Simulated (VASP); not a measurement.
# TiPd (P4/mmm) in VASP: single point with PBEsol

Aim: the single point of TiPd with PBEsol.

All numbers are computed with VASP 6.6.1; they aren't measurements. Logs are shortened: lines on timing, memory, paths and dates and some standing lists are left out, and cuts for length are marked.

## 1. The cell of the first run

The structure is tetragonal, space group P4/mmm (No. 123). Conventional cell: a = 2.795 Å, b = 2.795 Å, c = 3.863 Å, α = 90.00°, β = 90.00°, γ = 90.00°. Ti (site symmetry 4/mmm) has 8 Pd at 2.76 Å and 4 Ti at 2.80 Å within 3.6 Å. Within 3.6 Å of Pd (site symmetry 4/mmm) lie 8 Ti at 2.76 Å and 4 Pd at 2.80 Å.

## 2. Single point, PBEsol

Contents of INCAR:

```
SYSTEM = TiPd
PREC = Accurate
ENCUT = 500
EDIFF = 1E-6
ISMEAR = 1
SIGMA = 0.1
LREAL = .False.
LASPH = .True.
NELM = 120
ALGO = Normal
ISIF = 2
LWAVE = .False.
LCHARG = .False.
GGA = PS
NBANDS = 18
GGA_COMPAT = .False.
```

Contents of KPOINTS:

```
regular mesh
0
Gamma
  15 15 11
  0 0 0
```

Contents of POSCAR:

```
TiPd
1.0
    2.7954673677      0.0000000000      0.0000000000
    0.0000000000      2.7954673677      0.0000000000
    0.0000000000      0.0000000000      3.8632776439
Ti Pd
1 1
Direct
    0.0000000000      0.0000000000      0.0000000000
    0.5000000000      0.5000000000      0.5000000000
```

Potentials or basis: VASP PAW PBE potentials, release 64 (Ti_sv, Pd).

Run with:

```console
$ cat potpaw_PBE.64/Ti_sv/POTCAR potpaw_PBE.64/Pd/POTCAR > POTCAR
$ mpirun -np 1 vasp_std > vasp.out
```

OUTCAR:

```text
SYSTEM = TiPd
   PREC = Accurate
   ENCUT = 500
   EDIFF = 1E-6
   ISMEAR = 1
   LREAL = .False.
   LASPH = .True.
   NELM = 120
   ISIF = 2
   GGA = PS

 ion  position               nearest neighbor table
   1  0.000  0.000  0.000-   2 2.76   2 2.76   2 2.76   2 2.76   2 2.76   2 2.76   2 2.76   2 2.76

   2  0.500  0.500  0.500-   1 2.76   1 2.76   1 2.76   1 2.76   1 2.76   1 2.76   1 2.76   1 2.76

  LATTYP: Found a simple tetragonal cell.
 ALAT       =     2.7954673677
 C/A-ratio  =     1.3819791597

  Lattice vectors:

 A1 = (   2.7954673677,   0.0000000000,   0.0000000000)
 A2 = (   0.0000000000,   2.7954673677,   0.0000000000)
 A3 = (   0.0000000000,   0.0000000000,   3.8632776439)

Analysis of symmetry for initial positions (statically):
=====================================================================
 Subroutine PRICEL returns:
 Original cell was already a primitive cell.

 Routine SETGRP: Setting up the symmetry group for a
 simple tetragonal supercell.

 Subroutine GETGRP returns: Found 16 space group operations
 (whereof 16 operations were pure point group operations)
 out of a pool of 16 trial point group operations.

The static configuration has the point symmetry D_4h.

Analysis of symmetry for dynamics (positions and initial velocities):
=====================================================================
 Subroutine PRICEL returns:
 Original cell was already a primitive cell.

 Routine SETGRP: Setting up the symmetry group for a
 simple tetragonal supercell.

 Subroutine GETGRP returns: Found 16 space group operations
 (whereof 16 operations were pure point group operations)
 out of a pool of 16 trial point group operations.

The dynamic configuration has the point symmetry D_4h.

 Subroutine INISYM returns: Found 16 space group operations
 (whereof 16 operations are pure point group operations),
 and found     1 'primitive' translations

----------------------------------------------------------------------------------------

                                     Primitive cell

  volume of cell :      30.1901

  direct lattice vectors                    reciprocal lattice vectors
     2.795467368  0.000000000  0.000000000     0.357721936  0.000000000  0.000000000
     0.000000000  2.795467368  0.000000000     0.000000000  0.357721936  0.000000000
     0.000000000  0.000000000  3.863277644     0.000000000  0.000000000  0.258847562

  length of vectors
[... 81 lines left out ...]
   NELM   =    120;   NELMIN=  2; NELMDL= -5     # of ELM steps
   EDIFF  = 0.1E-05   stopping-criterion for ELM
   LREAL  =      F    real-space projection
   EDIFFG = 0.1E-04   stopping-criterion for IOM
   NSW    =      0    number of steps for IOM
   IBRION =     -1    ionic relax: 0-MD 1-quasi-New 2-CG
   NFREE  =      0    steps in history (QN), initial steepest desc. (CG)
   ISIF   =      2    stress and relaxation
   ISYM   =      2    0-nonsym 1-usesym 2-fastsym
   POTIM  = 0.5000    time-step for ionic-motion
   TEBEG  =    0.0;   TEEND  =   0.0 temperature during run
   PSTRESS=    0.0 pullay stress
   NELECT =      22.0000    total number of electrons
   NUPDOWN=      -1.0000    fix difference up-down
   EMIN   =  10.00;   EMAX   =-10.00  energy-range for DOS
   EFERMI =   0.00;   METHOD = LEGACY
   ISMEAR =     1;   SIGMA  =   0.10  broadening in eV -4-tet -1-fermi 0-gaus
   EFERMI_NEDOS =   21; number of points for ismear=-14 and -15
   IALGO  =     38    algorithm
   IMIX   =      4    mixing-type and parameters
     AMIX     =   0.40;   BMIX     =  1.00
     AMIX_MAG =   1.60;   BMIX_MAG =  1.00
  volume/ion in A,a.u.               =      15.10       101.87
  Fermi-wavevector in a.u.,A,eV,Ry     =   1.473197  2.783938 29.528849  2.170309
  Thomas-Fermi vector in A             =   2.588119
   LORBIT       =      0    0 simple, 1 ext, 2 COOP (PROOUT), +10 PAW based schemes
   GGA     = PS    functional components
   LHFCALC =     F    Hartree Fock is set to
   AEXX    =    0.0000 exact exchange contribution
   IVDW    =     0    specifies the selected vdW correction
   LEPSILON=     F    determine dielectric tensor
   LRPA    =     F    only Hartree local field effects (RPA)
 non-spin polarized calculation
 Methfessel and Paxton  Order N= 1 SIGMA  =   0.10
  energy-cutoff  :      500.00
  volume of cell :       30.19
 maximum number of plane-waves:       782
   NGX = 11   NGY = 11   NGZ = 15

 number of electron      21.9999998 magnetization

 Free energy of the ion-electron system (eV)
  ---------------------------------------------------
  ext. energy  EPLUGINS =         0.00000000
  ---------------------------------------------------
  free energy    TOTEN  =       -15.42045714 eV

  energy without entropy =      -15.41953057  energy(sigma->0) =      -15.42014828

 E-fermi :  10.0801     XC(G=0): -12.7962

 val. band max:       10.0769590435   @ k =   0.4667   0.4667   0.1818
 cond. band min:      10.0853540863   @ k =   0.4667   0.1333   0.0000
 fundamental gap:      0.0083950428
 Fermi energy:        10.0800896940

 k-point     1 :       0.0000    0.0000    0.0000
  band No.  band energies     occupation
      1     -46.7145      2.00000
      2     -23.1156      2.00000
      3     -22.7535      2.00000
      4     -22.7535      2.00000
      5       2.6955      2.00000
      6       4.6540      2.00000
[... 481 lines left out ...]
      5       5.1821      2.00000
      6       5.7161      2.00000
[... 10 lines left out ...]
     17      19.6182      0.00000
     18      21.2308      0.00000

 [... further k-points ...]

------------------------ aborting loop because EDIFF is reached ----------------------------------------

  FORCE on cell =-STRESS in cart. coord.  units (eV):
  Direction    XX          YY          ZZ          XY          YZ          ZX
  --------------------------------------------------------------------------------------
  -------------------------------------------------------------------------------------
  Total       -0.3092676     -0.3092676     -0.4507010      0.0000000      0.0000000     -0.0000000
  in kB      -16.4127051    -16.4127051    -23.9185188      0.0000000      0.0000000     -0.0000000
  external PRESSURE =     -18.9146430 kB  Pullay stress =       0.0000000 kB

 VOLUME and BASIS-vectors are now :
 -----------------------------------------------------------------------------
  energy-cutoff  :      500.00
  volume of cell :       30.19
      direct lattice vectors                 reciprocal lattice vectors
     2.795467368  0.000000000  0.000000000     0.357721936  0.000000000  0.000000000
     0.000000000  2.795467368  0.000000000     0.000000000  0.357721936  0.000000000
     0.000000000  0.000000000  3.863277644     0.000000000  0.000000000  0.258847562

 POSITION                                       TOTAL-FORCE (eV/Angst)
 -----------------------------------------------------------------------------------
      0.00000      0.00000      0.00000         0.000000      0.000000      0.000000
      1.39773      1.39773      1.93164         0.000000      0.000000      0.000000
 -----------------------------------------------------------------------------------
    total drift:                               -0.000000      0.000000      0.000000

  FREE ENERGIE OF THE ION-ELECTRON SYSTEM (eV)
  ---------------------------------------------------
  free  energy   TOTEN  =       -15.4204571426 eV

  energy  without entropy=      -15.4195305655  energy(sigma->0) =      -15.42014828
```

stdout:

```text
POSCAR found type information on POSCAR TiPd
 POSCAR found :  2 types and       2 ions
 scaLAPACK will be used
 -----------------------------------------------------------------------------
|                                                                             |
|                                                                             |
|     You enforced a specific xc type in the INCAR file but a different       |
|     I HOPE YOU KNOW WHAT YOU ARE DOING!                                     |
|                                                                             |
 -----------------------------------------------------------------------------

 LDA part: xc-table for (Slater+PW92), standard interpolation
 POSCAR, INCAR and KPOINTS ok, starting setup
 FFT: planning ... GRIDC
 FFT: planning ... GRID_SOFT
 FFT: planning ... GRID
 WAVECAR not read
 entering main loop
```

It took 86 s on 1 thread of Intel Xeon (Emerald Rapids), shared host; peak memory 0.22 GiB.

Results:

```
Free energy            : -15.4205 eV
Pressure               : -1.9 GPa
Band gap on the k mesh : zero (bands 11 and 12 overlap by 3.38 eV)
```

Stress tensor (GPa, compression positive):
```
-1.64  0.00  0.00
 0.00 -1.64  0.00
 0.00  0.00 -2.39
```

Caveat: the PAW data sets were made with another functional, which shifts forces and pressure a little.
